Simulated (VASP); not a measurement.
Level of theory: PBE GGA, VASP's PBE PAW potentials (set 64) (plane waves; VASP).

VASP input:

**POSCAR**
```
Ag2O
1
    4.8435200000     0.0000000000     0.0000000000
    0.0000000000     4.8435200000     0.0000000000
    0.0000000000     0.0000000000     4.8435200000
Ag O
4 2
Direct
  0.7500000000   0.2500000000   0.7500000000
  0.2500000000   0.7500000000   0.7500000000
  0.7500000000   0.7500000000   0.2500000000
  0.2500000000   0.2500000000   0.2500000000
  0.0000000000   0.0000000000   0.0000000000
  0.5000000000   0.5000000000   0.5000000000
```

File KPOINTS:
```
K-points
0
gamma
5 5 5
```

**INCAR**
```
! general
SYSTEM  = Ag2O
PREC    = Accurate
ENCUT   = 400
LREAL   = .False.
LASPH   = .True.

! electronic loop
EDIFF   = 1E-6
NELM    = 100
ALGO    = Normal
LMAXMIX = 4

! smearing
ISMEAR  = -1
SIGMA   = 0.05

! functional
GGA     = PE

! ions
ISIF    = 2

! output
LWAVE   = .False.
LCHARG  = .False.
```

POTCAR, in this order: Ag O (PBE.64 set). Program: vasp_std.

Output

### OSZICAR
```
       N       E                     dE             d eps       ncg     rms          rms(c)
DAV:   1     0.327559408513E+03    0.32756E+03   -0.24651E+04   660   0.131E+03
DAV:   2    -0.619311958569E+01   -0.33375E+03   -0.32328E+03   742   0.316E+02
DAV:   3    -0.252514539089E+02   -0.19058E+02   -0.18855E+02   745   0.759E+01
DAV:   4    -0.254915906269E+02   -0.24014E+00   -0.23982E+00   712   0.910E+00
DAV:   5    -0.254943071293E+02   -0.27165E-02   -0.27144E-02   756   0.933E-01    0.188E+01
DAV:   6    -0.218459909702E+02    0.36483E+01   -0.24932E+01   813   0.352E+01    0.113E+01
DAV:   7    -0.215048171852E+02    0.34117E+00   -0.24781E+00   751   0.123E+01    0.795E+00
DAV:   8    -0.215820508233E+02   -0.77234E-01   -0.14120E+00   684   0.639E+00    0.363E+00
DAV:   9    -0.214785280218E+02    0.10352E+00   -0.31542E-01   779   0.335E+00    0.757E-01
DAV:  10    -0.214773040947E+02    0.12239E-02   -0.24632E-02   666   0.878E-01    0.258E-01
DAV:  11    -0.214771955242E+02    0.10857E-03   -0.83383E-04   790   0.155E-01    0.142E-01
DAV:  12    -0.214772015765E+02   -0.60523E-05   -0.18249E-04   678   0.931E-02    0.245E-02
DAV:  13    -0.214771912326E+02    0.10344E-04   -0.53694E-05   907   0.530E-02    0.106E-02
DAV:  14    -0.214771917517E+02   -0.51906E-06   -0.58417E-06   635   0.142E-02
   1 F= -.21477192E+02 E0= -.21475747E+02  d E =-.288980E-02
```

**OUTCAR**
```
------------------------ aborting loop because EDIFF is reached ----------------------------------------
  FORCE on cell =-STRESS in cart. coord.  units (eV):
  Direction    XX          YY          ZZ          XY          YZ          ZX
  --------------------------------------------------------------------------------------
  Total       -2.4688229     -2.4688229     -2.4688229     -0.0000000     -0.0000000      0.0000000
  in kB      -34.8110587    -34.8110587    -34.8110587     -0.0000000     -0.0000000      0.0000000
  external PRESSURE =     -34.8110587 kB  Pullay stress =       0.0000000 kB
  volume of cell :      113.63
      direct lattice vectors                 reciprocal lattice vectors
     4.843520000  0.000000000  0.000000000     0.206461416  0.000000000  0.000000000
     0.000000000  4.843520000  0.000000000     0.000000000  0.206461416  0.000000000
     0.000000000  0.000000000  4.843520000     0.000000000  0.000000000  0.206461416
  FREE ENERGIE OF THE ION-ELECTRON SYSTEM (eV)
  ---------------------------------------------------
  free  energy   TOTEN  =       -21.4771917517 eV

  energy  without entropy=      -21.4743019491  energy(sigma->0) =      -21.47574685
```
(Selected blocks of OUTCAR.)

At this cut-off the stress carries a Pulay error, which pulls relaxed volumes low.

The structure is a typed Ag2O crystal. The cell was not relaxed at this level.
